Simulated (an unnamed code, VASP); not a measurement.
**Cross-check of Hf (Hf strained to the junction's net) between VASP and the unnamed code**

One calculation is typed for both programs; each brings its own data sets. How far apart do they land? The structure shown is the end of the unnamed-code relaxation below.

Calculated with the unnamed code; plane waves, with VASP 6.6.1 beside it; PBE.

## (1) The structure

The structure is hexagonal, space group P6_3/mmc (No. 194). The conventional cell has a = 3.097 Å, b = 3.097 Å, c = 5.199 Å, α = 90.00°, β = 90.00°, γ = 120.00°. Hf has 12 Hf at 3.10 to 3.16 Å nearest.

Structure file:

```cif
data_structure
_symmetry_space_group_name_H-M 'P 1'
_symmetry_Int_Tables_number 1
_cell_length_a 3.0970
_cell_length_b 3.0970
_cell_length_c 5.1989
_cell_angle_alpha 90.000
_cell_angle_beta 90.000
_cell_angle_gamma 120.000
_cell_volume 43.18
loop_
_atom_site_label
_atom_site_type_symbol
_atom_site_fract_x
_atom_site_fract_y
_atom_site_fract_z
_atom_site_occupancy
Hf1 Hf 0.00000 0.00000 0.00000 1
Hf2 Hf 0.33333 0.66667 0.50000 1
```

## (2) the unnamed code: relaxation, PBE

The unnamed code runs on its default PAW (the set named soft_2) files.

This run makes the geometry at which the two programs are then compared.

File input.yaml:

```yaml
crystal:
  lattice:
    - [3.097, 0.0, 0.0]
    - [-1.5485, 2.6820806755, 0.0]
    - [0.0, 0.0, 5.1637828125]
  atoms:
    - { symbol: Hf, position: [0.0, 0.0, 0.0] }
    - { symbol: Hf, position: [0.3333333333, 0.6666666667, 0.5] }
kpoints:
  mp_grid: { grid: [12, 12, 6] }
scf:
  occupations: { method: fermi_dirac, width: 0.1 }
  max_iter: 150
hamiltonian:
  xc: pbe
relax:
  f_tol: 0.01
  max_steps: 40
  cell: { fix: [a, b, angles] }
```

Started as:

```sh
$ dft run input.yaml --threads 4 --pin off --max-ram 12288MiB --backend cpu --events-out ev --progress --plain --runs-dir out
```

Numbers of over 12 decimals in the logs are rounded to 6 here.

The program printed:

```text
Engine: dft, aarch64-unknown-linux-gnu
Pseudopotentials: kind: paw
Pseudopotential: Hf, paw, valence charge 26, recommended cutoff 420 eV (normal), Hf.paw
Functional definition: PBE
  parameter kappa = 0.804
  parameter beta = 0.066725
  exchange = pbe_x(kappa = kappa, mu = beta*pi^2/3)
  correlation = pbe_c(beta = beta)
Crystal: 2 atoms, lattice volume = 42.892 Å³
Basis set: ecut = 420 eV, 833 PW (Γ), exchange–correlation on 48×48×72 points (8 copies of the dense FFT grid, shifted against one another)
Bands: 32, of which v1, the nominal top of the filled ones, is band 26 counted from 1 (25 counted from 0)
Symmetry: 24 space group operations
Space group: P63/mmc (ITA 194), of the structure as read, at distance tolerance 3.5e-5 Å
k-points: 76 of 864
Non-local potential: Hf, projectors of the file, l = 0: 3, l = 1: 2, l = 2: 2, l = 3: 3
PAW form: soft (Blöchl's): semilocal exchange-correlation on the pseudo side does not see the compensation charge
PAW one-centre angular grid: Hf, 590 points (default); XC on 64 Gauss nodes
Initial density: superposition of atomic densities (neutral atoms: chi_scale 0, normalization atom), corrected by the library's trained network
Initial wavefunctions: pseudopotential atomic-orbital guess
Functional: x = pbe(κ = 0.804, μ = 0.219515), c = pbe(β = 0.066725)
SCF iter   1: F=—  HF=-31442.681874 eV  |F-HF|=—  |Δ(HF+E_count)|=         —  Δρ=3.05e-3  dr2=1.90e-3  ethr=1.77e-3  ⟨swp⟩=4.4  Hψ=8009  notcnv=0
preconditioner: auto → Kerker (q_TF=auto, 2.817 Å⁻¹)  [metal: Δε(μ)=0.076 eV  Ē_g=17.585 eV  σ=0.100 eV  W_gap=0.19  n_scr=22 (ndim 8)  ℏωp=39.3 eV  f_vac=0.000  D(μ)=1.66/eV (n_scr^D=22)]
SCF iter   2: F=—  HF=-31442.681948 eV  |F-HF|=—  |Δ(HF+E_count)|=   7.46e-5  Δρ=1.91e-3  dr2=8.27e-4  ethr=3.66e-6  ⟨swp⟩=2.1  Hψ=3701  notcnv=0
SCF iter   3: F=—  HF=-31442.682156 eV  |F-HF|=—  |Δ(HF+E_count)|=   2.08e-4  Δρ=3.92e-4  dr2=6.24e-5  ethr=1.59e-6  ⟨swp⟩=2.0  Hψ=3829  notcnv=0
SCF iter   4: F=—  HF=-31442.682081 eV  |F-HF|=—  |Δ(HF+E_count)|=   7.53e-5  Δρ=2.17e-4  dr2=1.08e-5  ethr=1.20e-7  ⟨swp⟩=2.0  Hψ=4427  notcnv=0
SCF iter   5: F=—  HF=-31442.682109 eV  |F-HF|=—  |Δ(HF+E_count)|=   2.82e-5  Δρ=4.36e-5  dr2=3.77e-7  ethr=2.09e-8  ⟨swp⟩=2.0  Hψ=2821  notcnv=0
SCF iter   6: F=-31442.682110 eV  HF=-31442.682110 eV  |F-HF|=7.49e-10  |Δ(HF+E_count)|=   3.29e-7  Δρ=1.27e-5  dr2=3.70e-8  ethr=1.92e-10  ⟨swp⟩=5.0  Hψ=9736  notcnv=0
SCF 1 converged in 6 iterations: F = -31442.682110 eV  dr2 = 3.70e-8
  greatest PAW one-centre occupation: 0.998 electrons in one spin orbital (limit 2), on the Hf atom at site 1 (counted from 0), in its partial waves of l = 0
relax step   1: F+E_penalty+E_count = -31442.68210953 eV  Δ(F+E_penalty+E_count) = +0.000e0 eV  max|allowed force component| = 1.203e-16 eV/Å  Δτ_max = 0.0000 Å  P = +5.771 GPa  Ω = 42.892 Å³  fix = [a, b, alpha, beta, gamma]  reactions: a +7.989, b +7.989 GPa  (6 SCF iters, dr2 threshold 1.00e-7 eV, accepted)
[...]
relax step   2: F+E_penalty+E_count = -31442.68227229 eV  Δ(F+E_penalty+E_count) = -1.628e-4 eV  max|allowed force component| = 5.227e-16 eV/Å  Δτ_max = 0.0000 Å  P = +4.279 GPa  Ω = 43.425 Å³  energy of the carried Pulay correction = -1.584e-4 eV  fix = [a, b, alpha, beta, gamma]  reactions: a +6.971, b +6.971 GPa  (5 SCF iters, dr2 threshold 2.00e-7 eV, accepted)
[...]
relax step   3: F+E_penalty+E_count = -31442.68320148 eV  Δ(F+E_penalty+E_count) = -9.292e-4 eV  max|allowed force component| = 7.401e-17 eV/Å  Δτ_max = 0.0000 Å  P = +4.942 GPa  Ω = 43.184 Å³  energy of the carried Pulay correction = -8.690e-5 eV  fix = [a, b, alpha, beta, gamma]  reactions: a +7.427, b +7.427 GPa  (4 SCF iters, dr2 threshold 2.00e-7 eV, accepted)
[...]
relax step   4: F+E_penalty+E_count = -31442.68328787 eV  Δ(F+E_penalty+E_count) = -8.639e-5 eV  max|allowed force component| = 3.238e-17 eV/Å  Δτ_max = 0.0000 Å  P = +4.942 GPa  Ω = 43.184 Å³  fix = [a, b, alpha, beta, gamma]  reactions: a +7.427, b +7.427 GPa  stress off target by 2.68e-2 GPa on what of the cell is left free  SCF on the basis re-selected at this cell (its energy is not comparable with the rows above)  (7 SCF iters)
basis re-selected at this cell: Δ(F+E_penalty+E_count) = -8.639e-5 eV, ΔP = +0.000 GPa vs the last step (what re-selecting the basis moved, of the pressure what is left beyond the Pulay correction that the steps carried, after the strain that the cell walked since its last selection, with what the two solves' SCF thresholds leave and, on support functions, any second-order correction that the steps lacked; it is no m [...]
SCF converged after 7 iterations
Free energy (F): -31442.683288 eV
Harris-Foulkes:  -31442.683288 eV  (|F-HF|=7.28e-12)
Internal energy: -31442.623834 eV  (E = F + TS)
E sigma→0 (E₀):  -31442.653561 eV
Entropy (-TS):   -0.059454 eV (-29.727 meV/atom)
Fermi energy:    20.649192 eV
--- Per-component energies (eV) ---
  E_band       = 117.723748
  E_kinetic    = 851.682333
  E_local      = -9952.233255  (includes V_loc(G=0)·N_el)
  E_nonlocal   = -2488.346412
  E_hartree    = 4699.278712
  E_xc         = -601.436799
  E_vxc        = -533.995275  (∫ρ·V_xc dr)
  E_paw        = -13856.388096  (= ΣΔE_a)
  E_vpaw       = 2842.058933  (= ΣTr[D̂ρ^β])
  E_aug_tail   = -0.000002  (compensation charges beyond the density's cutoff)
  E_ewald      = -10095.180315
  E_smearing   = -0.059454  (= −TS)
  E_closure    = 0.000000  (closes the sum)
  Σ components = -31442.683288   (vs F -31442.683288, Δ=0.00e0)
--- Forces (eV/Å), atoms counted from 1 ---
  atom   1  Hf     0.00000000    -0.00000000    -0.00000000
  atom   2  Hf    -0.00000000     0.00000000     0.00000000
  max |Σ_I F_I| component: 4.63e-17 eV/Å
--- Stress (GPa, compression-positive) ---
        7.426951       0.000000       0.000000
        0.000000       7.426951       0.000000
        0.000000       0.000000      -0.026826
  P = ⅓ Tr σ = 4.9424 GPa (49.424 kbar)
--- Relaxed structure (3 steps of the walk, 3 accepted, 1 SCFs on fresh bases) ---
  F+E_penalty+E_count = -31442.68328787 eV   max|allowed force component| = 3.238e-17 eV/Å   (the final SCF, on the basis selected at the relaxed cell)
  cell:  # Å, volume = 43.1840 Å³
    - [3.097000, 0, 0]
    - [-1.548500, 2.682081, 0]
    - [0, 0, 5.198882]
  atoms:
    - { symbol: Hf, position: [9.251858539620026e-18, -5.0885221963063406e-17, 0] }
    - { symbol: Hf, position: [0.333333, 0.666667, 0.5] }
```

Run time: 4.3 s. Hardware: 4 threads of Arm Neoverse V2, shared host; peak memory 0.41 GiB.

The column dr2 measures how far the density is from self-consistency, as an energy; F and HF (Harris–Foulkes) agree once it is small.

## (3) VASP: single point, PBE

The same cell, functional, mesh and smearing now go to VASP, with its own data sets.

Lines of VASP's logs that name or quote its potential files are left out.

File INCAR:

```
SYSTEM = Hf
PREC = Accurate
ENCUT = 500
EDIFF = 1E-06
NELM = 120
ISMEAR = -1
SIGMA = 0.1
LREAL = .FALSE.
ALGO = Normal
GGA = PE
NBANDS = 16
LASPH = .TRUE.
LORBIT = 11
LWAVE = .FALSE.
LCHARG = .FALSE.
ISIF = 2
GGA_COMPAT = .FALSE.
```

File POSCAR:

```
Hf
1.0
    3.0970000000      0.0000000000      0.0000000000
   -1.5485000000      2.6820806755      0.0000000000
    0.0000000000      0.0000000000      5.1988824816
Hf
2
Direct
    0.0000000000      0.0000000000      0.0000000000
    0.3333333333      0.6666666667      0.5000000000
```

File KPOINTS:

```
Automatic mesh
0
Gamma
12 12 6
0 0 0
```

Potentials, in the order of the species: Hf_pv (PBE family, release 64).

Started as:

```sh
$ mpirun -np 1 vasp_std
```

The program printed:

```text
[banner, memory and clock lines left out]
running    1 mpi-ranks, on    1 nodes
 distrk:  each k-point on    1 cores,    1 groups
 distr:  one band on    1 cores,    1 groups

 POSCAR found type information on POSCAR Hf
 POSCAR found :  1 types and       2 ions
 LDA part: xc-table for (Slater+PW92), standard interpolation
 POSCAR, INCAR and KPOINTS ok, starting setup
 FFT: planning ... GRIDC
 FFT: planning ... GRID_SOFT
 FFT: planning ... GRID
 WAVECAR not read
 entering main loop
       N       E                     dE             d eps       ncg     rms          rms(c)
DAV:   1     0.476805965138E+02    0.47681E+02   -0.11151E+04  2432   0.115E+03
DAV:   2    -0.188209065855E+02   -0.66502E+02   -0.65335E+02  3208   0.250E+02
DAV:   3    -0.204583801880E+02   -0.16375E+01   -0.16312E+01  3264   0.270E+01
DAV:   4    -0.204706458583E+02   -0.12266E-01   -0.12264E-01  3000   0.291E+00
DAV:   5    -0.204708004854E+02   -0.15463E-03   -0.15462E-03  3224   0.266E-01    0.662E+01
DAV:   6    -0.199898835502E+02    0.48092E+00   -0.44295E-01  2888   0.461E+00    0.393E+01
DAV:   7    -0.198215298761E+02    0.16835E+00   -0.75467E-01  2944   0.578E+00    0.184E+00
DAV:   8    -0.198123271897E+02    0.92027E-02   -0.47918E-02  2816   0.152E+00    0.357E-01
DAV:   9    -0.198124375916E+02   -0.11040E-03   -0.10374E-03  3376   0.238E-01    0.191E-01
DAV:  10    -0.198124252966E+02    0.12295E-04   -0.50512E-05  2888   0.516E-02    0.222E-01
DAV:  11    -0.198124295975E+02   -0.43009E-05   -0.59365E-06  3096   0.189E-02    0.258E-03
DAV:  12    -0.198124295615E+02    0.35982E-07   -0.32953E-07  1704   0.426E-03
   1 F= -.19812430E+02 E0= -.19782669E+02  d E =-.595217E-01
```

OUTCAR, selected parts (step 3):

```text
ion  position               nearest neighbor table
   1  0.000  0.000  0.000-   2 3.16   2 3.16   2 3.16   2 3.16   2 3.16   2 3.16
   2  0.333  0.667  0.500-   1 3.16   1 3.16   1 3.16   1 3.16   1 3.16   1 3.16

  LATTYP: Found a hexagonal cell.
 ALAT       =     3.0970000000
 C/A-ratio  =     1.6786833974

 Subroutine GETGRP returns: Found 24 space group operations
 (whereof 12 operations were pure point group operations)

The static configuration has the point symmetry D_3h.
 The point group associated with its full space group is D_6h.

 Found     76 irreducible k-points:

   k-points           NKPTS =     76   k-points in BZ     NKDIM =     76   number of bands    NBANDS=     16

   dimension x,y,z NGX =    24 NGY =   24 NGZ =   40
   dimension x,y,z NGXF=    48 NGYF=   48 NGZF=   80

   ENCUT  =  500.0 eV  36.75 Ry    6.06 a.u.   5.65  5.65  9.48*2*pi/ulx,y,z

   NELECT =      20.0000    total number of electrons

 k-points in reciprocal lattice and weights: Automatic mesh
   0.00000000  0.00000000  0.00000000       0.001
   0.08333333  0.00000000  0.00000000       0.007
   0.16666667 -0.00000000  0.00000000       0.007
   0.25000000 -0.00000000  0.00000000       0.007
   0.33333333 -0.00000000  0.00000000       0.007
   0.41666667  0.00000000  0.00000000       0.007
   0.50000000 -0.00000000  0.00000000       0.003
   0.08333333  0.08333333  0.00000000       0.007
   0.16666667  0.08333333  0.00000000       0.014
[...]
0.33333333  0.25000000  0.50000000       0.014
   0.33333333  0.33333333  0.50000000       0.002

 average (electrostatic) potential at core
       1 -36.9976       2 -36.9976

 E-fermi :   5.1238

 k-point     1 :       0.0000    0.0000    0.0000
  band No.  band energies     occupation
    ...
      4     -24.9435      2.00000
      5     -24.8641      2.00000
      6     -24.8641      2.00000
      7      -2.3346      2.00000
      8       1.1911      2.00000
      9       5.4509      0.07317
     10       6.0615      0.00017
     11       6.4828      0.00000
     12       6.4828      0.00000
     13       7.1868      0.00000
    ...

 k-point     2 :       0.0833    0.0000    0.0000
  band No.  band energies     occupation
    ...
      5     -24.9188      2.00000
      6     -24.8726      2.00000
      7      -2.1051      2.00000
      8       1.4305      2.00000
      9       5.1991      0.64046
     10       5.7940      0.00245
     11       6.6000      0.00000
     12       6.7021      0.00000
     13       6.9394      0.00000
     14       7.3994      0.00000
    ...

 k-point     3 :       0.1667   -0.0000    0.0000
  band No.  band energies     occupation
    ...
      6     -24.8969      2.00000
      7      -1.4552      2.00000
      8       2.0674      2.00000
      9       4.5923      1.99021
     10       5.1870      0.69419
     11       6.2689      0.00002
     12       7.1219      0.00000
     13       7.3433      0.00000
     14       7.3473      0.00000
     15       7.6784      0.00000
    ...

  Total        1.8925814      1.8925814     -0.1425064      0.0000000     -0.0000000      0.0000000
  in kB       70.2169750     70.2169750     -5.2871519      0.0000000     -0.0000000      0.0000000
  external PRESSURE =      45.0489327 kB  Pullay stress =       0.0000000 kB

  energy-cutoff  :      500.00
  volume of cell :       43.18
      direct lattice vectors                 reciprocal lattice vectors
     3.097000000  0.000000000  0.000000000     0.322893122  0.186422431  0.000000000
    -1.548500000  2.682080675  0.000000000     0.000000000  0.372844862  0.000000000
     0.000000000  0.000000000  5.198882482     0.000000000  0.000000000  0.192349030

 POSITION                                       TOTAL-FORCE (eV/Angst)
 -----------------------------------------------------------------------------------
      0.00000      0.00000      0.00000        -0.000000     -0.000000      0.000000
     -0.00000      1.78805      2.59944         0.000000      0.000000      0.000000
 -----------------------------------------------------------------------------------
    total drift:                                0.000000     -0.000000     -0.000000

  FREE ENERGIE OF THE ION-ELECTRON SYSTEM (eV)
  ---------------------------------------------------
  free  energy   TOTEN  =       -19.8124295615 eV

  energy  without entropy=      -19.7529078138  energy(sigma->0) =      -19.78266869

 total charge
# of ion       s       p       d       tot
------------------------------------------
    1        0.402   6.398   1.599   8.399
    2        0.402   6.398   1.599   8.399
--------------------------------------------------
tot          0.803  12.796   3.199  16.798

[... 3 further parts left out ...]
```

Harder data sets than Hf_pv exist (the GW ones), and pressures, volumes and forces can shift noticeably with them.

## (4) Differences

Known differences besides the potentials themselves: the data sets hold 52 valence electrons in the unnamed code (on its default PAW (the set named soft_2) files) and 20 in VASP; the cutoff is 420 eV in the unnamed code and 500 eV in VASP; the unnamed code's pressure holds a Pulay correction, VASP's none. Total energies have different zeros and are not compared.

Compared:

| quantity | unnamed code | VASP | difference |
| --- | --- | --- | --- |
| pressure (GPa) | 4.94 | 4.50 | +0.44 |

## (5) What came out

| Quantity | Value |
| --- | --- |
| difference in pressure (single point, PBE) | 0.44 GPa |

The difference in pressure is 0.44 GPa (single point, PBE), within the 1 GPa picked in this series as the mark of a large difference. The data sets hold unlike numbers of valence electrons (52 in the unnamed code and 20 in VASP), so part of the differences may come from the potentials. Such differences can come from data sets, numerical settings and the points named under the comparisons, not from the functional's error against experiment.

[Lines on the potential files, build, host, timing and source positions are cut from VASP's logs without a mark.]

[Logs are printed without paths, hosts, clocks, repeated set-up lines and the standing remarks that a program may print on its own settings, such as how far it seeks lower states.]

[Hosts, paths, dates, database ids (printed as entryN), source tags and the programs' standing remarks are cut or masked in the printed files.]

[VASP runs that did not converge can be left out without a line of their own.]
